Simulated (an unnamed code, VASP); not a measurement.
# Te2Pt (1T-PtTe2, 1 layer) in two plane-wave programs, part 2 of 2

One calculation is typed for both programs; each brings its own data sets. How far apart do they land? Of the first pair: The structure shown is the start of the unnamed-code relaxation below; VASP solves that cell, so the two are compared at the walk's first step.

VASP 6.6.1 and the unnamed code.

So far: The structure; the unnamed code: relaxation, PBE; VASP: single point, PBE, start cell, pair 1.

## Step 3: VASP: single point, PBE, start cell, pair 1 (continued)

Level of this step: PBE; plane waves and PAW (Te, Pt) (VASP).

Numbers of over 12 decimals in the logs are rounded to 6 here.

From OUTCAR (step 3):

```text
ion  position               nearest neighbor table
   1  0.667  0.333  0.430-   3 2.62   3 2.62   3 2.62   2 3.37   2 3.37   2 3.37
   2  0.333  0.667  0.570-   3 2.62   3 2.62   3 2.62   1 3.37   1 3.37   1 3.37
   3  0.000  0.000  0.500-   2 2.62   1 2.62   2 2.62   1 2.62   1 2.62   2 2.62

  LATTYP: Found a hexagonal cell.
 ALAT       =     4.0200000000
 C/A-ratio  =     4.3403798507

 Subroutine GETGRP returns: Found 12 space group operations
 (whereof 12 operations were pure point group operations)

The static configuration has the point symmetry D_3d.

 Found     19 irreducible k-points:

   k-points           NKPTS =     19   k-points in BZ     NKDIM =     19   number of bands    NBANDS=     17

   dimension x,y,z NGX =    28 NGY =   28 NGZ =  120
   dimension x,y,z NGXF=    56 NGYF=   56 NGZF=  240

   ENCUT  =  400.0 eV  29.40 Ry    5.42 a.u.   6.56  6.56 28.45*2*pi/ulx,y,z

   NELECT =      22.0000    total number of electrons

 k-points in reciprocal lattice and weights: Automatic mesh
   0.00000000  0.00000000  0.00000000       0.007
   0.08333333 -0.00000000  0.00000000       0.042
   0.16666667  0.00000000  0.00000000       0.042
   0.25000000  0.00000000  0.00000000       0.042
   0.33333333  0.00000000  0.00000000       0.042
   0.41666667  0.00000000  0.00000000       0.042
   0.50000000  0.00000000  0.00000000       0.021
   0.08333333  0.08333333  0.00000000       0.042
   0.16666667  0.08333333  0.00000000       0.083
[...]
0.33333333  0.25000000  0.00000000       0.083
   0.33333333  0.33333333  0.00000000       0.014

 dipolmoment           0.000000      0.000000     -0.000000 electrons x Angstroem

 average (electrostatic) potential at core
       1 -95.5493       2 -95.5493       3 -75.5976

 E-fermi :  -0.3518

 k-point     1 :       0.0000    0.0000    0.0000
  band No.  band energies     occupation
    ...
      7      -4.6023      2.00000
      8      -2.5434      2.00000
      9      -1.3986      2.00000
     10      -1.0992      2.00000
     11      -1.0992      2.00000
     12       1.6370      0.00000
     13       1.6370      0.00000
     14       2.8466      0.00000
     15       3.0475      0.00000
     16       4.0232      0.00000
    ...

 k-point     2 :       0.0833   -0.0000    0.0000
  band No.  band energies     occupation
    ...
      7      -4.6452      2.00000
      8      -2.7451      2.00000
      9      -1.3638      2.00000
     10      -1.2280      2.00000
     11      -1.1951      2.00000
     12       1.1004      0.00000
     13       1.5263      0.00000
     14       3.1625      0.00000
     15       3.2411      0.00000
     16       4.1208      0.00000
    ...

 k-point     3 :       0.1667    0.0000    0.0000
  band No.  band energies     occupation
    ...
      7      -4.7461      2.00000
      8      -3.2781      2.00000
      9      -1.8094      2.00000
     10      -1.5175      2.00000
     11      -0.8644      1.99993
     12       0.2371      0.00002
     13       1.3848      0.00000
     14       3.3824      0.00000
     15       3.6192      0.00000
     16       3.7832      0.00000
    ...

  Total        4.5568273      4.5568270      4.9116919      0.0000000      0.0000000      0.0000000
  in kB       29.8976214     29.8976192     32.2259098      0.0000000      0.0000000      0.0000000
  external PRESSURE =      30.6737168 kB  Pullay stress =       0.0000000 kB

  energy-cutoff  :      400.00
  volume of cell :      244.19
      direct lattice vectors                 reciprocal lattice vectors
     4.020000000  0.000000000  0.000000000     0.248756219  0.143619475  0.000000000
    -2.010000000  3.481422000  0.000000000     0.000000000  0.287238950  0.000000000
     0.000000000  0.000000000 17.448327000     0.000000000  0.000000000  0.057312085

 POSITION                                       TOTAL-FORCE (eV/Angst)
 -----------------------------------------------------------------------------------
      2.01000      1.16047      7.50000        -0.000000      0.000000     -2.012811
     -0.00000      2.32095      9.94833         0.000000     -0.000000      2.012811
      0.00000      0.00000      8.72416        -0.000000      0.000000      0.000000
 -----------------------------------------------------------------------------------
    total drift:                               -0.000000     -0.000000      0.000000

  FREE ENERGIE OF THE ION-ELECTRON SYSTEM (eV)
  ---------------------------------------------------
  free  energy   TOTEN  =       -13.1685584573 eV

  energy  without entropy=      -13.1684178619  energy(sigma->0) =      -13.16848816

 vacuum level on the upper side and lower side of the slab         3.953         3.953

 total charge
# of ion       s       p       d       tot
------------------------------------------
    1        1.387   1.934   0.071   3.391
    2        1.387   1.934   0.071   3.391
    3        0.708   0.764   8.118   9.590
--------------------------------------------------
tot          3.482   4.632   8.260  16.373

[... 3 further parts left out ...]
```

## Step 4: Differences

Known differences besides the potentials themselves: the data sets hold 50 valence electrons in the unnamed code (on its default PAW (the set named soft_2) files) and 22 in VASP; the cutoff is 420 eV in the unnamed code and 400 eV in VASP. Total energies have different zeros and are not compared.

Forces (eV/Å; atoms numbered as in POSCAR):

```
atom       unnamed x, y, z          VASP x, y, z
 Te1  0.000, 0.000, -2.029  0.000, 0.000, -2.013
 Te2   0.000, 0.000, 2.029   0.000, 0.000, 2.013
 Pt3   0.000, 0.000, 0.000   0.000, 0.000, 0.000
```

The forces differ by 7.8 meV/Å r.m.s., which is 0.8 % of the r.m.s. force of 0.949 eV/Å (both taken over all components). Where the cell holds vacuum, a pressure given here is an average over it and none of the material.

## Step 5: unnamed code: relaxation, PBE

This run makes the geometry at which the two programs are then compared.

The structure compared here is the end of the unnamed-code relaxation.

This is the run of step 2 again, met here at its other cell.

## Step 6: VASP: single point, PBE, cell relaxed in part, pair 2

The same cell, functional, mesh and smearing now go to VASP, with its own data sets.

INCAR

```
SYSTEM = Te2Pt
PREC = Accurate
ENCUT = 500
EDIFF = 1E-06
NELM = 120
ISMEAR = -1
SIGMA = 0.05
LREAL = .FALSE.
ALGO = Normal
GGA = PE
NBANDS = 17
LASPH = .TRUE.
LORBIT = 11
LWAVE = .FALSE.
LCHARG = .FALSE.
ISIF = 2
LDIPOL = .TRUE.
IDIPOL = 3
DIPOL = 0.5 0.5 0.5
LVHAR = .TRUE.
GGA_COMPAT = .FALSE.
EFERMI = MIDGAP
NELMDL = -8
```

POSCAR

```
Te2Pt
1.0
    4.0232230234      0.0000000000      0.0000000000
   -2.0116115117      3.4842133433      0.0000000000
    0.0000000000      0.0000000000     17.4483267756
Te Pt
2 1
Direct
    0.6666666667      0.3333333333      0.4203757566
    0.3333333333      0.6666666667      0.5796242435
    0.0000000000      0.0000000000      0.5000000000
```

KPOINTS

```
Automatic mesh
0
Gamma
12 12 1
0 0 0
```

The projector-augmented-wave data sets are Te and Pt (PBE family, release 64).

On the command line:

```console
mpirun -np 1 vasp_std
```

What it wrote:

```text
[... set-up lines as in an earlier step ...]
 entering main loop
       N       E                     dE             d eps       ncg     rms          rms(c)
DAV:   1     0.139550179087E+03    0.13955E+03   -0.74662E+03   646   0.934E+02
DAV:   2    -0.187584940411E+01   -0.14143E+03   -0.13614E+03   930   0.162E+02
DAV:   3    -0.137452696336E+02   -0.11869E+02   -0.11770E+02   844   0.546E+01
DAV:   4    -0.139831500968E+02   -0.23788E+00   -0.23775E+00   938   0.828E+00
[...]
DAV:  22    -0.134878658246E+02   -0.47103E-05   -0.11946E-07   670   0.212E-03    0.243E-03
DAV:  23    -0.134878691312E+02   -0.33067E-05   -0.21088E-07   602   0.344E-03    0.133E-03
DAV:  24    -0.134878699484E+02   -0.81719E-06   -0.27949E-08   646   0.809E-04
   1 F= -.13487870E+02 E0= -.13487851E+02  d E =-.372109E-04
```

OUTCAR, selected parts (step 6):

```text
  Total       -0.0976397     -0.0976397     -0.0439687     -0.0000000      0.0000000      0.0000000
  in kB       -0.6395943     -0.6395943     -0.2880191     -0.0000000      0.0000000      0.0000000
  external PRESSURE =      -0.5224026 kB  Pullay stress =       0.0000000 kB

 POSITION                                       TOTAL-FORCE (eV/Angst)
 -----------------------------------------------------------------------------------
      2.01161      1.16140      7.33485        -0.000000      0.000000      0.010281
     -0.00000      2.32281     10.11347        -0.000000      0.000000     -0.010281
      0.00000      0.00000      8.72416         0.000000      0.000000      0.000000
 -----------------------------------------------------------------------------------
    total drift:                               -0.000000      0.000000     -0.000001

  FREE ENERGIE OF THE ION-ELECTRON SYSTEM (eV)
  ---------------------------------------------------
  free  energy   TOTEN  =       -13.4878699484 eV

  energy  without entropy=      -13.4878327375  energy(sigma->0) =      -13.48785134

[... 1 part as in an earlier step ...]

[... 2 further parts left out ...]
[key lines of the parts left out:]
E-fermi :  -0.5279
```

## Step 7: Side by side

What differs besides the data sets and the points named for the pairs above, as far as they apply: the data sets hold 50 valence electrons in the unnamed code (on its default PAW (the set named soft_2) files) and 22 in VASP; the cutoff is 420 eV in the unnamed code and 500 eV in VASP; the unnamed code's pressure holds a Pulay correction, VASP's none. Total energies have different zeros and are not compared.

Both answers:

```
              quantity  unnamed  VASP  difference
        pressure (GPa)    0.01  -0.05       +0.06
gap on the k mesh (eV)   0.795  0.790      +0.005
```

The largest component of a force difference here is 19 meV/Å. A gap on the mesh is an upper bound, since the band edges may lie between its points; neither run holds spin-orbit coupling, which can move the band edges of a compound of Pt. Where the cell holds vacuum, a pressure given here is an average over it and none of the material.

## Step 8: What came out

* r.m.s. force difference (single point, PBE, start cell, pair 1): 0.82 % of the r.m.s. force
* difference in gap on the k mesh (single point, PBE, cell relaxed in part, pair 2): 0.0055 eV
* r.m.s. force difference (single point, PBE, cell relaxed in part, pair 2): 9.2 meV/Å

The r.m.s. force difference is 9.2 meV/Å (single point, PBE, cell relaxed in part, pair 2), within the 12 meV/Å picked in this series as the mark of a large difference. The data sets hold unlike numbers of valence electrons (50 in the unnamed code and 22 in VASP), so part of the differences may come from the potentials. Such differences can come from data sets, numerical settings and the points named under the comparisons, not from the functional's error against experiment.

[Lines on the potential files, build, host, timing and source positions are cut from VASP's logs without a mark.]

[Logs are printed without paths, hosts, clocks, repeated set-up lines and the standing remarks that a program may print on its own settings, such as how far it seeks lower states.]

[Hosts, paths, dates, database ids (printed as entryN), source tags and the programs' standing remarks are cut or masked in the printed files.]

[VASP runs that did not converge can be left out without a line of their own.]
